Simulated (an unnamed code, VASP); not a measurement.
# CaPtS3: VASP beside the unnamed code

Wanted: the spread between two codes on one cell, functional and k mesh. The cell is generated by rule, not measured, and may not be a known phase. The cell is taken from a series of runs on this material, whose earlier steps may have relaxed, scaled, displaced or heated it; both programs get it as it stands.

Main program and level: unnamed code; plane waves, with VASP 6.6.1 beside it; PBEsol.

The structure was built from a prototype and need not be the compound's stable phase.

**1. Set-up**

The structure is cubic, space group Pm-3m (No. 221). Conventional cell: a = 5.188 Å, b = 5.188 Å, c = 5.188 Å, α = 90.00°, β = 90.00°, γ = 90.00°. Nearest to Ca lie 12 S at 3.67 Å. Nearest to Pt lie 6 S at 2.59 Å. Nearest to S lie 2 Pt at 2.59 Å and 4 Ca at 3.67 Å. Farther neighbours and most contacts between anions are not listed.

Structure file:

```xyz
5
Lattice="5.1876 0.0000 0.0000 0.0000 5.1876 0.0000 0.0000 0.0000 5.1876" Properties=species:S:1:pos:R:3 pbc="T T T"
Ca    0.0000    0.0000    0.0000
Pt    2.5938    2.5938    2.5938
S     2.5938    2.5938    0.0000
S     2.5938    0.0000    2.5938
S     0.0000    2.5938    2.5938
```

**2. VASP: relaxation of cell and atoms, PBEsol**

The relaxed volume is the usual yardstick between codes: in a stiff, nearly cubic crystal its relative difference is about their pressure difference at one cell divided by the bulk modulus.

Lines of VASP's logs that name or quote its potential files are left out.

The input, INCAR:

```
SYSTEM = CaPtS3
PREC = Accurate ; ENCUT = 600
EDIFF = 1E-7 ; ISMEAR = -1
SIGMA = 0.02 ; LREAL = .False.
LASPH = .True. ; NELM = 60
ALGO = Normal ; ISIF = 3
LWAVE = .False. ; LCHARG = .False.
GGA = PS ; IBRION = 2
NSW = 100 ; EDIFFG = -0.01
```

The input, POSCAR:

```
CaPtS3
1.0
    5.1876000000      0.0000000000      0.0000000000
    0.0000000000      5.1876000000      0.0000000000
    0.0000000000      0.0000000000      5.1876000000
Ca Pt S
1 1 3
Direct
    0.0000000000      0.0000000000      0.0000000000
    0.5000000000      0.5000000000      0.5000000000
    0.5000000000      0.5000000000      0.0000000000
    0.5000000000      0.0000000000      0.5000000000
    0.0000000000      0.5000000000      0.5000000000
```

The input, KPOINTS:

```
Automatic mesh
0
Gamma
  4 4 4
  0 0 0
```

Potentials, in the order of the species: Ca_sv, Pt and S (PBE family, release 64).

Started as:

```console
$ mpirun -np 1 vasp_std > vasp.out
```

Numbers of over 12 decimals in the logs are rounded to 6 here.

The log of the run:

```text
[banner, memory and clock lines left out]
POSCAR found type information on POSCAR CaPtS
 POSCAR found :  3 types and       5 ions
|                                                                             |
|                                                                             |
|     You enforced a specific xc type in the INCAR file but a different       |
|     [... a line on the potential file left out ...]
|     I HOPE YOU KNOW WHAT YOU ARE DOING!                                     |
|                                                                             |

 LDA part: xc-table for (Slater+PW92), standard interpolation
 POSCAR, INCAR and KPOINTS ok, starting setup
 FFT: planning ... GRIDC
 FFT: planning ... GRID_SOFT
 FFT: planning ... GRID
 WAVECAR not read
 entering main loop
N       E                     dE             d eps       ncg     rms          rms(c)
DAV:   1     0.276316961505E+03    0.27632E+03   -0.18440E+04   460   0.164E+03
DAV:   2    -0.579391859611E+00   -0.27690E+03   -0.27138E+03   577   0.321E+02
DAV:   3    -0.240530760015E+02   -0.23474E+02   -0.23029E+02   627   0.806E+01
DAV:   4    -0.250452249860E+02   -0.99215E+00   -0.98851E+00   747   0.166E+01
DAV:   5    -0.250681188304E+02   -0.22894E-01   -0.22884E-01   675   0.217E+00    0.135E+01
DAV:   6    -0.253186452458E+02   -0.25053E+00   -0.24600E+01   530   0.311E+01    0.174E+01
DAV:   7    -0.231712605205E+02    0.21474E+01   -0.57286E+00   524   0.170E+01    0.599E+00
DAV:   8    -0.230600934523E+02    0.11117E+00   -0.22200E+00   551   0.945E+00    0.304E+00
DAV:   9    -0.229778491045E+02    0.82244E-01   -0.47043E-01   572   0.502E+00    0.940E-01
DAV:  10    -0.229809965755E+02   -0.31475E-02   -0.61677E-02   642   0.148E+00    0.470E-01
DAV:  11    -0.229783758695E+02    0.26207E-02   -0.12560E-02   666   0.672E-01    0.164E-01
DAV:  12    -0.229785637838E+02   -0.18791E-03   -0.11243E-03   620   0.205E-01    0.683E-02
DAV:  13    -0.229785273815E+02    0.36402E-04   -0.19077E-04   580   0.942E-02    0.384E-02
DAV:  14    -0.229785253279E+02    0.20535E-05   -0.33219E-05   595   0.257E-02    0.182E-02
DAV:  15    -0.229785258487E+02   -0.52084E-06   -0.61707E-06   604   0.138E-02    0.748E-03
DAV:  16    -0.229785251459E+02    0.70287E-06   -0.22361E-06   634   0.998E-03    0.151E-03
DAV:  17    -0.229785250640E+02    0.81903E-07   -0.16392E-07   435   0.312E-03
   1 F= -.22978525E+02 E0= -.22968514E+02  d E =-.229785E+02
[...]
2 F= -.24789622E+02 E0= -.24783702E+02  d E =-.181110E+01
[...]
3 F= -.24921172E+02 E0= -.24914513E+02  d E =-.194265E+01
[...]
4 F= -.24920483E+02 E0= -.24913953E+02  d E =-.194196E+01
[...]
5 F= -.24920865E+02 E0= -.24914153E+02  d E =-.381915E-03
       N       E                     dE             d eps       ncg     rms          rms(c)
DAV:   1    -0.249241419613E+02   -0.32773E-02   -0.65970E-02   544   0.208E+00    0.357E-01
DAV:   2    -0.249219329623E+02    0.22090E-02   -0.10762E-02   553   0.981E-01    0.272E-01
DAV:   3    -0.249213355643E+02    0.59740E-03   -0.13929E-03   572   0.365E-01    0.102E-01
DAV:   4    -0.249211984019E+02    0.13716E-03   -0.10350E-03   677   0.182E-01    0.445E-02
DAV:   5    -0.249212044253E+02   -0.60234E-05   -0.53133E-05   608   0.422E-02    0.292E-02
DAV:   6    -0.249212126722E+02   -0.82469E-05   -0.10230E-05   803   0.195E-02    0.772E-03
DAV:   7    -0.249212153384E+02   -0.26662E-05   -0.25465E-06   802   0.105E-02    0.218E-03
DAV:   8    -0.249212153786E+02   -0.40246E-07   -0.13409E-07   411   0.314E-03
   6 F= -.24921215E+02 E0= -.24914584E+02  d E =-.732699E-03
[... lines that VASP prints between these steps are left out, but for these:]
 ZBRENT: interpolating
 ZBRENT: accuracy reached
 reached required accuracy - stopping structural energy minimisation
```

OUTCAR, selected parts (step 2):

```text
 ion  position               nearest neighbor table
   1  0.000  0.000  0.000-
   2  0.500  0.500  0.500-   3 2.59   4 2.59   5 2.59   3 2.59   4 2.59   5 2.59
   3  0.500  0.500  0.000-   2 2.59   2 2.59
   4  0.500  0.000  0.500-   2 2.59   2 2.59
   5  0.000  0.500  0.500-   2 2.59   2 2.59

----------------------------------------------------------------------------------------

  volume of cell :     139.6045

  direct lattice vectors                    reciprocal lattice vectors
     5.187600000  0.000000000  0.000000000     0.192767368  0.000000000  0.000000000
     0.000000000  5.187600000  0.000000000     0.000000000  0.192767368  0.000000000
     0.000000000  0.000000000  5.187600000     0.000000000  0.000000000  0.192767368

 Following reciprocal coordinates:
            Coordinates               Weight
  0.000000  0.000000  0.000000      1.000000
  0.250000  0.000000  0.000000      6.000000
  0.500000  0.000000  0.000000      3.000000
  0.250000  0.250000  0.000000     12.000000
  0.500000  0.250000  0.000000     12.000000
  0.500000  0.500000  0.000000      3.000000
  0.250000  0.250000  0.250000      8.000000
  0.500000  0.250000  0.250000     12.000000
  0.500000  0.500000  0.250000      6.000000
  0.500000  0.500000  0.500000      1.000000
   k-points           NKPTS =     10   k-points in BZ     NKDIM =     10   number of bands    NBANDS=     23
   number of dos      NEDOS =    301   number of ions     NIONS =      5
   total plane-waves  NPLWV =  74088
   dimension x,y,z NGX =    42 NGY =   42 NGZ =   42
   dimension x,y,z NGXF=    84 NGYF=   84 NGZF=   84
   ions per type =               1   1   3
   NGX,Y,Z   is equivalent  to a cutoff of  13.46, 13.46, 13.46 a.u.
   NGXF,Y,Z  is equivalent  to a cutoff of  26.92, 26.92, 26.92 a.u.
 SYSTEM =  CaPtS3
[...]
5      -8.8576      2.00000
      6      -7.3139      2.00000
      7      -7.2887      2.00000
      8      -0.8968      2.00000
      9       0.4012      2.00000
     10       0.4012      2.00000
     11       1.0414      2.00000
     12       1.0414      2.00000
     13       1.2881      2.00000
     14       2.4518      2.00000
     15       2.8952      2.00000
     16       3.2299      2.00000
     17       3.9096      2.00000
     18       3.9096      2.00000
     19       4.4677      1.99999
     20       4.4677      1.99999
     21       4.7774      0.06137
     22       7.4852      0.00000
     23       8.2709      0.00000

 k-point     3 :       0.5000    0.0000    0.0000
  band No.  band energies     occupation
      1     -36.0697      2.00000
      2     -17.1132      2.00000
      3     -17.0975      2.00000
      4     -17.0975      2.00000
      5      -8.5497      2.00000
      6      -7.3585      2.00000
      7      -7.2691      2.00000
      8      -1.8405      2.00000
      9       0.3539      2.00000
     10       0.3539      2.00000
     11       0.8634      2.00000
     12       0.8634      2.00000
     13       1.3031      2.00000
     14       1.9856      2.00000
     15       2.8196      2.00000
     16       2.9530      2.00000
     17       3.9729      2.00000
     18       3.9729      2.00000
     19       4.7660      0.10573
     20       4.7661      0.10570
     21       4.9553      0.00001
     22       8.5272      0.00000
     23       8.7657      0.00000

 k-point     4 :       0.2500    0.2500    0.0000
  band No.  band energies     occupation
      1     -36.0697      2.00000
      2     -17.1054      2.00000
      3     -17.1043      2.00000
      4     -17.0974      2.00000
      5      -8.6044      2.00000
      6      -7.2857      2.00000
      7      -7.2855      2.00000
      8      -0.9929      2.00000
      9      -0.7306      2.00000
     10       0.1472      2.00000
     11       0.3768      2.00000
     12       0.7249      2.00000
     13       1.4420      2.00000
     14       2.6617      2.00000
     15       2.8596      2.00000
     16       3.6632      2.00000
     17       3.8671      2.00000
     18       4.0207      2.00000
     19       4.2198      2.00000
     20       4.4583      1.99999
     21       6.7397      0.00000
     22       8.0657      0.00000
     23       8.7408      0.00000

 k-point     5 :       0.5000    0.2500    0.0000
  band No.  band energies     occupation
      1     -36.0695      2.00000
      2     -17.1116      2.00000
      3     -17.1037      2.00000
      4     -17.0968      2.00000
      5      -8.2921      2.00000
      6      -7.3061      2.00000
      7      -7.2610      2.00000
      8      -1.8956      2.00000
      9      -0.7424      2.00000
     10      -0.3901      2.00000
     11       0.3416      2.00000
     12       0.5383      2.00000
     13       1.5011      2.00000
     14       2.4516      2.00000
     15       2.8595      2.00000
     16       3.5080      2.00000
     17       3.8418      2.00000
     18       4.2909      2.00000
     19       4.6818      1.58036
     20       4.6977      1.26054
     21       7.3848      0.00000
     22       9.0047      0.00000
     23       9.0730      0.00000

------------------------ aborting loop because EDIFF is reached ----------------------------------------

  FORCE on cell =-STRESS in cart. coord.  units (eV):
  Direction    XX          YY          ZZ          XY          YZ          ZX
  --------------------------------------------------------------------------------------
  augment    26.73689    26.73689    26.73689     0.00000    -0.00000     0.00000
  -------------------------------------------------------------------------------------
  Total        0.0007798      0.0007798      0.0007798      0.0000000      0.0000000     -0.0000000
  in kB        0.0119927      0.0119927      0.0119927      0.0000000      0.0000000     -0.0000000
  external PRESSURE =       0.0119927 kB  Pullay stress =       0.0000000 kB

 VOLUME and BASIS-vectors are now :
 -----------------------------------------------------------------------------
  energy-cutoff  :      600.00
  volume of cell :      104.18
      direct lattice vectors                 reciprocal lattice vectors
     4.705399398 -0.000000000 -0.000000000     0.212521811  0.000000000  0.000000000
    -0.000000000  4.705399398  0.000000000     0.000000000  0.212521811  0.000000000
    -0.000000000 -0.000000000  4.705399398     0.000000000 -0.000000000  0.212521811

 POSITION                                       TOTAL-FORCE (eV/Angst)
 -----------------------------------------------------------------------------------
     -0.00000      0.00000      0.00000        -0.000000      0.000000      0.000000
      2.35270      2.35270      2.35270         0.000000     -0.000000      0.000000
      2.35270      2.35270     -0.00000        -0.000000      0.000000      0.000000
      2.35270     -0.00000      2.35270        -0.000000      0.000000      0.000000
     -0.00000      2.35270      2.35270         0.000000      0.000000      0.000000
 -----------------------------------------------------------------------------------
    total drift:                                0.000000     -0.000000      0.000000

  FREE ENERGIE OF THE ION-ELECTRON SYSTEM (eV)
  ---------------------------------------------------
  free  energy   TOTEN  =       -24.9212153786 eV

  energy  without entropy=      -24.9079519809  energy(sigma->0) =      -24.91458368

 reached required accuracy - stopping structural energy minimisation

[... 5 further parts left out ...]
```

(Continued in part 2 of 2.)

[Lines on the potential files, build, host, timing and source positions are cut from VASP's logs without a mark.]

[Logs are printed without paths, hosts, clocks, repeated set-up lines and the standing remarks that a program may print on its own settings, such as how far it seeks lower states.]

[Hosts, paths, dates, database ids (printed as entryN), source tags and the programs' standing remarks are cut or masked in the printed files.]

[VASP runs that did not converge can be left out without a line of their own.]
